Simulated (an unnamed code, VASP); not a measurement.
# Cross-check of Fe (free-standing square Fe monolayer, spacing 2.394 A) between VASP and the unnamed code

Wanted: the spread between two codes on one cell, functional and k mesh.

Program: the unnamed code. Level of theory: plane waves, with VASP 6.6.1 beside it; single point at PBE, DFT+U. Results are calculated unless marked as measured.

## Step 1: Set-up

The cell holds 4 atoms: 4 Fe. Cell: a = 4.788 Å, b = 4.788 Å, c = 14.000 Å, α = 90.0°, β = 90.0°, γ = 90.0°. It derives from Fe (free-standing square Fe monolayer, spacing 2.394 A), repeated 2×2×1. Model lattice. Vacuum lies along c.

## Step 2: VASP: single point, PBE, DFT+U

With cell and atoms fixed, the geometry can't cause a difference; cores, projectors, grids and the points listed under the comparison can.

Lines of VASP's logs that name or quote its potential files are left out.

The input asks for a relaxation, which ended at its first step since no free force or stress exceeded the threshold; so it serves as a single point.

Input file INCAR:

```
SYSTEM = Fe
PREC = Normal
ENCUT = 350
EDIFF = 1E-05
NELM = 120
ISMEAR = 1
SIGMA = 0.05
LREAL = .FALSE.
ALGO = Normal
GGA = PE
NBANDS = 31
ISPIN = 2
MAGMOM = 3 3 3 3
LDAU = .TRUE.
LDAUTYPE = 2
LDAUL = 2
LDAUU = 4
LDAUJ = 0
LDAUPRINT = 1
LASPH = .TRUE.
LMAXMIX = 4
LORBIT = 11
LWAVE = .FALSE.
LCHARG = .FALSE.
KPAR = 2
IBRION = 2
NSW = 30
ISIF = 2
EDIFFG = -0.02
POTIM = 0.4
MAXMIX = 40
```

Input file POSCAR:

```
Fe
1.0
    4.7880000000      0.0000000000      0.0000000000
    0.0000000000      4.7880000000      0.0000000000
    0.0000000000      0.0000000000     14.0000000000
Fe
4
Direct
    0.0000000000      0.0000000000      0.5000000000
    0.0000000000      0.5000000000      0.5000000000
    0.5000000000      0.0000000000      0.5000000000
    0.5000000000      0.5000000000      0.5000000000
```

Input file KPOINTS:

```
Automatic mesh
0
Gamma
5 5 1
0 0 0
```

PAW data sets: Fe (PBE family, release 64).

Started as:

```sh
$ mpirun -np 2 vasp_std
```

Numbers of over 12 decimals in the logs are rounded to 6 here.

Log:

```text
[banner, memory and clock lines left out]
running    2 mpi-ranks, on    1 nodes
 distrk:  each k-point on    1 cores,    2 groups
 distr:  one band on    1 cores,    1 groups

 POSCAR found type information on POSCAR Fe
 POSCAR found :  1 types and       4 ions
 LDA part: xc-table for (Slater+PW92), standard interpolation
 POSCAR, INCAR and KPOINTS ok, starting setup
 FFT: planning ... GRIDC
 FFT: planning ... GRID_SOFT
 FFT: planning ... GRID
 WAVECAR not read
 entering main loop
       N       E                     dE             d eps       ncg     rms          rms(c)
DAV:   1     0.180275082720E+03    0.18028E+03   -0.91858E+03   744   0.606E+02
DAV:   2    -0.572811685224E+01   -0.18600E+03   -0.17072E+03   751   0.195E+02
DAV:   3    -0.141461422475E+02   -0.84180E+01   -0.81847E+01   900   0.546E+01
DAV:   4    -0.142761267923E+02   -0.12998E+00   -0.12952E+00   800   0.878E+00
DAV:   5    -0.142777651018E+02   -0.16383E-02   -0.16375E-02   920   0.652E-01    0.189E+01
DAV:   6    -0.151376953224E+02   -0.85993E+00   -0.23841E+01   817   0.509E+01    0.117E+01
DAV:   7    -0.151734757258E+02   -0.35780E-01   -0.21162E+00   811   0.144E+01    0.630E+00
DAV:   8    -0.152610942507E+02   -0.87619E-01   -0.15209E-01   836   0.246E+00    0.338E+00
DAV:   9    -0.153783166243E+02   -0.11722E+00   -0.23111E-01   844   0.346E+00    0.170E+00
DAV:  10    -0.154415408086E+02   -0.63224E-01   -0.11531E-01   804   0.339E+00    0.994E-01
DAV:  11    -0.154563179727E+02   -0.14777E-01   -0.95425E-03   831   0.808E-01    0.432E-01
DAV:  12    -0.154702322674E+02   -0.13914E-01   -0.32238E-03   758   0.510E-01    0.188E-01
DAV:  13    -0.154825060692E+02   -0.12274E-01   -0.11244E-03   744   0.198E-01    0.552E-02
DAV:  14    -0.154885128930E+02   -0.60068E-02   -0.34065E-04   776   0.142E-01    0.489E-02
DAV:  15    -0.154904506999E+02   -0.19378E-02   -0.31140E-04   744   0.130E-01    0.206E-02
DAV:  16    -0.154908766673E+02   -0.42597E-03   -0.68344E-05   686   0.408E-02    0.194E-02
DAV:  17    -0.154910402666E+02   -0.16360E-03   -0.36827E-05   779   0.487E-02    0.176E-02
DAV:  18    -0.154911252974E+02   -0.85031E-04   -0.33523E-05   741   0.406E-02    0.122E-02
DAV:  19    -0.154911742994E+02   -0.49002E-04   -0.30156E-05   669   0.322E-02    0.569E-03
DAV:  20    -0.154912681092E+02   -0.93810E-04   -0.47645E-06   584   0.109E-02    0.337E-03
DAV:  21    -0.154913588336E+02   -0.90724E-04   -0.50422E-06   608   0.805E-03    0.156E-03
DAV:  22    -0.154913952746E+02   -0.36441E-04   -0.15577E-06   568   0.618E-03    0.112E-03
DAV:  23    -0.154913997720E+02   -0.44975E-05   -0.26564E-07   532   0.314E-03
   1 F= -.15491400E+02 E0= -.15491266E+02  d E =-.154914E+02  mag=    12.6414
 curvature:   0.00 expect dE= 0.000E+00 dE for cont linesearch  0.000E+00
 trial: gam= 0.00000 g(F)=  0.524E-60 g(S)=  0.000E+00 ort = 0.000E+00 (trialstep = 0.100E+01)
 search vector abs. value=  0.100E-09
 reached required accuracy - stopping structural energy minimisation
```

Parts of OUTCAR (step 2):

```text
ion  position               nearest neighbor table
   1  0.000  0.000  0.500-   2 2.39   3 2.39   2 2.39   3 2.39
   2  0.000  0.500  0.500-   1 2.39   4 2.39   1 2.39   4 2.39
   3  0.500  0.000  0.500-   1 2.39   4 2.39   4 2.39   1 2.39
   4  0.500  0.500  0.500-   2 2.39   3 2.39   3 2.39   2 2.39

  LATTYP: Found a simple tetragonal cell.
 ALAT       =     4.7880000000
 C/A-ratio  =     2.9239766082

 Subroutine GETGRP returns: Found 16 space group operations
 (whereof 16 operations were pure point group operations)

The static configuration has the point symmetry D_4h.

 Found      6 irreducible k-points:

   k-points           NKPTS =      6   k-points in BZ     NKDIM =      6   number of bands    NBANDS=     31

   dimension x,y,z NGX =    24 NGY =   24 NGZ =   64
   dimension x,y,z NGXF=    48 NGYF=   48 NGZF=  128

   ENCUT  =  350.0 eV  25.72 Ry    5.07 a.u.   7.30  7.30 21.36*2*pi/ulx,y,z

   NELECT =      32.0000    total number of electrons

 k-points in reciprocal lattice and weights: Automatic mesh
   0.00000000  0.00000000  0.00000000       0.040
   0.20000000  0.00000000  0.00000000       0.160
   0.40000000  0.00000000  0.00000000       0.160
   0.20000000  0.20000000  0.00000000       0.160
   0.40000000  0.20000000  0.00000000       0.320
   0.40000000  0.40000000  0.00000000       0.160

atom =   1  type =  1  l = 2

 onsite density matrix

spin component  1

  0.9441 -0.0000  0.0000  0.0000 -0.0000
 -0.0000  0.9464 -0.0000  0.0000 -0.0000
  0.0000 -0.0000  0.9525  0.0000 -0.0000
  0.0000  0.0000  0.0000  0.9464 -0.0000
 -0.0000 -0.0000 -0.0000 -0.0000  0.9302

spin component  2

  0.2317  0.0000 -0.0000  0.0000  0.0000
  0.0000  0.2175  0.0000 -0.0000  0.0000
 -0.0000  0.0000  0.0266 -0.0000  0.0000
  0.0000 -0.0000 -0.0000  0.2175  0.0000
  0.0000  0.0000  0.0000  0.0000  0.6934

 occupancies and eigenvectors

  o =  0.0266  v =  0.0000  0.0000  0.0000  0.0000  0.0000  0.0000 -0.0000  1.0000 -0.0000 -0.0000      0.0000  0.0000  0.0000  0.0000  0.0000  0.0000  0.0000  0.0000  0.0000  0.0000
  o =  0.2175  v =  0.0000  0.0000  0.0000  0.0000  0.0000  0.0000 -0.0718 -0.0000  0.9974 -0.0000      0.0000  0.0000  0.0000  0.0000  0.0000  0.0000  0.0000  0.0000  0.0000  0.0000
  o =  0.2175  v =  0.0000  0.0000  0.0000  0.0000  0.0000  0.0000 -0.9974 -0.0000 -0.0718  0.0000      0.0000  0.0000  0.0000  0.0000  0.0000  0.0000  0.0000  0.0000  0.0000  0.0000
  o =  0.2317  v =  0.0000  0.0000  0.0000  0.0000  0.0000  1.0000  0.0000  0.0000  0.0000  0.0000      0.0000  0.0000  0.0000  0.0000  0.0000  0.0000  0.0000  0.0000  0.0000  0.0000
  o =  0.6934  v =  0.0000  0.0000  0.0000  0.0000  0.0000  0.0000  0.0000  0.0000 -0.0000  1.0000      0.0000  0.0000  0.0000  0.0000  0.0000  0.0000  0.0000  0.0000  0.0000  0.0000
  o =  0.9302  v =  0.0000  0.0000 -0.0000 -0.0000 -1.0000  0.0000  0.0000  0.0000  0.0000  0.0000      0.0000  0.0000  0.0000  0.0000  0.0000  0.0000  0.0000  0.0000  0.0000  0.0000
  o =  0.9441  v =  1.0000  0.0000  0.0000  0.0000  0.0000  0.0000  0.0000  0.0000  0.0000  0.0000      0.0000  0.0000  0.0000  0.0000  0.0000  0.0000  0.0000  0.0000  0.0000  0.0000
  o =  0.9464  v =  0.0000 -0.9985 -0.0000  0.0541 -0.0000  0.0000  0.0000  0.0000  0.0000  0.0000      0.0000  0.0000  0.0000  0.0000  0.0000  0.0000  0.0000  0.0000  0.0000  0.0000
  o =  0.9464  v =  0.0000 -0.0541 -0.0000 -0.9985 -0.0000  0.0000  0.0000  0.0000  0.0000  0.0000      0.0000  0.0000  0.0000  0.0000  0.0000  0.0000  0.0000  0.0000  0.0000  0.0000
  o =  0.9525  v =  0.0000 -0.0000  1.0000  0.0000 -0.0000  0.0000  0.0000  0.0000  0.0000  0.0000      0.0000  0.0000  0.0000  0.0000  0.0000  0.0000  0.0000  0.0000  0.0000  0.0000

atom =   2  type =  1  l = 2

 onsite density matrix

spin component  1

  0.9441  0.0000  0.0000  0.0000 -0.0000
  0.0000  0.9464  0.0000 -0.0000  0.0000
  0.0000  0.0000  0.9525  0.0000  0.0000
  0.0000 -0.0000  0.0000  0.9464  0.0000
 -0.0000  0.0000  0.0000  0.0000  0.9302

spin component  2

  0.2317 -0.0000 -0.0000 -0.0000 -0.0000
 -0.0000  0.2175 -0.0000  0.0000 -0.0000
 -0.0000 -0.0000  0.0266  0.0000  0.0000
 -0.0000  0.0000  0.0000  0.2175 -0.0000
 -0.0000 -0.0000  0.0000 -0.0000  0.6934

 occupancies and eigenvectors

  o =  0.0266  v =  0.0000  0.0000  0.0000  0.0000  0.0000  0.0000 -0.0000  1.0000  0.0000 -0.0000      0.0000  0.0000  0.0000  0.0000  0.0000  0.0000  0.0000  0.0000  0.0000  0.0000
  o =  0.2175  v =  0.0000  0.0000  0.0000  0.0000  0.0000  0.0000 -0.0687 -0.0000 -0.9976 -0.0000      0.0000  0.0000  0.0000  0.0000  0.0000  0.0000  0.0000  0.0000  0.0000  0.0000
  o =  0.2175  v =  0.0000  0.0000  0.0000  0.0000  0.0000  0.0000  0.9976  0.0000 -0.0687 -0.0000      0.0000  0.0000  0.0000  0.0000  0.0000  0.0000  0.0000  0.0000  0.0000  0.0000
  o =  0.2317  v =  0.0000  0.0000  0.0000  0.0000  0.0000  1.0000  0.0000  0.0000  0.0000  0.0000      0.0000  0.0000  0.0000  0.0000  0.0000  0.0000  0.0000  0.0000  0.0000  0.0000
[...]
0.2317 -0.0000  0.0000 -0.0000 -0.0000
 -0.0000  0.2175 -0.0000 -0.0000 -0.0000
  0.0000 -0.0000  0.0266 -0.0000  0.0000
 -0.0000 -0.0000 -0.0000  0.2175 -0.0000
 -0.0000 -0.0000  0.0000 -0.0000  0.6934

 occupancies and eigenvectors

  o =  0.0266  v =  0.0000  0.0000  0.0000  0.0000  0.0000  0.0000  0.0000  1.0000 -0.0000 -0.0000      0.0000  0.0000  0.0000  0.0000  0.0000  0.0000  0.0000  0.0000  0.0000  0.0000
  o =  0.2175  v =  0.0000  0.0000  0.0000  0.0000  0.0000  0.0000  0.1130 -0.0000 -0.9936 -0.0000      0.0000  0.0000  0.0000  0.0000  0.0000  0.0000  0.0000  0.0000  0.0000  0.0000
  o =  0.2175  v =  0.0000  0.0000  0.0000  0.0000  0.0000  0.0000  0.9936 -0.0000  0.1130 -0.0000      0.0000  0.0000  0.0000  0.0000  0.0000  0.0000  0.0000  0.0000  0.0000  0.0000
  o =  0.2317  v =  0.0000  0.0000  0.0000  0.0000  0.0000  1.0000  0.0000  0.0000  0.0000  0.0000      0.0000  0.0000  0.0000  0.0000  0.0000  0.0000  0.0000  0.0000  0.0000  0.0000
  o =  0.6934  v =  0.0000  0.0000  0.0000  0.0000  0.0000  0.0000  0.0000  0.0000  0.0000  1.0000      0.0000  0.0000  0.0000  0.0000  0.0000  0.0000  0.0000  0.0000  0.0000  0.0000
  o =  0.9302  v =  0.0000  0.0000  0.0000  0.0000 -1.0000  0.0000  0.0000  0.0000  0.0000  0.0000      0.0000  0.0000  0.0000  0.0000  0.0000  0.0000  0.0000  0.0000  0.0000  0.0000
  o =  0.9441  v =  1.0000  0.0000  0.0000  0.0000  0.0000  0.0000  0.0000  0.0000  0.0000  0.0000      0.0000  0.0000  0.0000  0.0000  0.0000  0.0000  0.0000  0.0000  0.0000  0.0000
  o =  0.9464  v =  0.0000  0.8403 -0.0000  0.5421  0.0000  0.0000  0.0000  0.0000  0.0000  0.0000      0.0000  0.0000  0.0000  0.0000  0.0000  0.0000  0.0000  0.0000  0.0000  0.0000
  o =  0.9464  v =  0.0000 -0.5421  0.0000  0.8403 -0.0000  0.0000  0.0000  0.0000  0.0000  0.0000      0.0000  0.0000  0.0000  0.0000  0.0000  0.0000  0.0000  0.0000  0.0000  0.0000
  o =  0.9525  v =  0.0000  0.0000  1.0000  0.0000  0.0000  0.0000  0.0000  0.0000  0.0000  0.0000      0.0000  0.0000  0.0000  0.0000  0.0000  0.0000  0.0000  0.0000  0.0000  0.0000

 average (electrostatic) potential at core
       1 -52.6404       2 -52.6404       3 -52.6404       4 -52.6404

 E-fermi :  -2.7549

 spin component 1
 k-point     1 :       0.0000    0.0000    0.0000
  band No.  band energies     occupation
    ...
     18      -6.6687      1.00000
     19      -6.6687      1.00000
     20      -5.7868      1.00000
     21      -4.3928      1.00000
     22      -2.8257      1.03117
     23      -1.8039     -0.00000
     24      -1.8039     -0.00000
     25       1.0314      0.00000
     26       1.0314      0.00000
     27       1.1385      0.00000
    ...

 k-point     2 :       0.2000    0.0000    0.0000
  band No.  band energies     occupation
    ...
     18      -6.7152      1.00000
     19      -6.6825      1.00000
     20      -5.8894      1.00000
     21      -4.7200      1.00000
     22      -3.3533      1.00000
     23      -2.4441     -0.00000
     24      -1.3200      0.00000
     25       1.1668      0.00000
     26       1.3921      0.00000
     27       1.8064      0.00000
    ...

 k-point     3 :       0.4000    0.0000    0.0000
  band No.  band energies     occupation
    ...
     18      -6.4682      1.00000
     19      -6.3143      1.00000
     20      -6.1531      1.00000
     21      -5.5187      1.00000
     22      -5.3031      1.00000
     23      -1.4435      0.00000
     24      -0.1234      0.00000
     25       0.0054      0.00000
     26       1.4608      0.00000
     27       1.5924      0.00000
    ...

 k-point     4 :       0.2000    0.2000    0.0000
  band No.  band energies     occupation
    ...
     19      -6.8452      1.00000
     20      -5.9703      1.00000
     21      -5.0009      1.00000
     22      -2.9593      1.00000
     23      -2.9593      1.00000
     24      -2.0817     -0.00000
     25       1.1304      0.00000
     26       1.6465      0.00000
     27       2.1120      0.00000
     28       2.1120      0.00000
    ...

 k-point     5 :       0.4000    0.2000    0.0000
  band No.  band energies     occupation
    ...
     18      -6.7029      1.00000
     19      -6.4676      1.00000
     20      -5.9791      1.00000
     21      -5.7177      1.00000
     22      -4.9005      1.00000
     23      -2.0089     -0.00000
     24      -1.1117      0.00000
     25      -0.6666      0.00000
     26       0.3165      0.00000
     27       2.4092      0.00000
    ...

 k-point     6 :       0.4000    0.4000    0.0000
  band No.  band energies     occupation
    ...
     19      -6.8997      1.00000
     20      -6.2626      1.00000
     21      -5.3322      1.00000
     22      -4.0118      1.00000
     23      -4.0118      1.00000
     24      -2.6418     -0.00313
     25      -0.1946      0.00000
     26       1.1955      0.00000
     27       1.1955      0.00000
     28       2.5562      0.00000
    ...

  Total        1.2323519      1.2323519     -0.2464437      0.0000000     -0.0000000      0.0000000
  in kB        6.1518963      6.1518963     -1.2302463      0.0000000     -0.0000000      0.0000000
  external PRESSURE =       3.6911821 kB  Pullay stress =       0.0000000 kB

  energy-cutoff  :      350.00
  volume of cell :      320.95
      direct lattice vectors                 reciprocal lattice vectors
     4.788000000  0.000000000  0.000000000     0.208855472  0.000000000  0.000000000
     0.000000000  4.788000000  0.000000000     0.000000000  0.208855472  0.000000000
     0.000000000  0.000000000 14.000000000     0.000000000  0.000000000  0.071428571

 POSITION                                       TOTAL-FORCE (eV/Angst)
 -----------------------------------------------------------------------------------
      0.00000      0.00000      7.00000        -0.000000      0.000000      0.000000
      0.00000      2.39400      7.00000         0.000000      0.000000     -0.000000
      2.39400      0.00000      7.00000         0.000000      0.000000      0.000000
      2.39400      2.39400      7.00000        -0.000000     -0.000000     -0.000000
 -----------------------------------------------------------------------------------
    total drift:                                0.000000      0.000000     -0.000000

  FREE ENERGIE OF THE ION-ELECTRON SYSTEM (eV)
  ---------------------------------------------------
  free  energy   TOTEN  =       -15.4913997720 eV

  energy  without entropy=      -15.4909989742  energy(sigma->0) =      -15.49126617

 reached required accuracy - stopping structural energy minimisation

 total charge
# of ion       s       p       d       tot
------------------------------------------
    1        0.498   0.328   6.087   6.912
    2        0.498   0.328   6.087   6.912
    3        0.498   0.328   6.087   6.912
    4        0.498   0.328   6.087   6.912
--------------------------------------------------
tot          1.990   1.311  24.348  27.650

 magnetization (x)
# of ion       s       p       d       tot
------------------------------------------
    1        0.012  -0.064   3.331   3.279
    2        0.012  -0.064   3.331   3.279
    3        0.012  -0.064   3.331   3.279
    4        0.012  -0.064   3.331   3.279
--------------------------------------------------
tot          0.046  -0.257  13.326  13.115

[... 6 further parts left out ...]
```

The run keeps the 16 symmetry operations of its start, so it cannot find a distortion of lower symmetry.

(Part 1 of 2 ends here.)

[Lines on the potential files, build, host, timing and source positions are cut from VASP's logs without a mark.]

[Logs are printed without paths, hosts, clocks, repeated set-up lines and the standing remarks that a program may print on its own settings, such as how far it seeks lower states.]

[Hosts, paths, dates, database ids (printed as entryN), source tags and the programs' standing remarks are cut or masked in the printed files.]
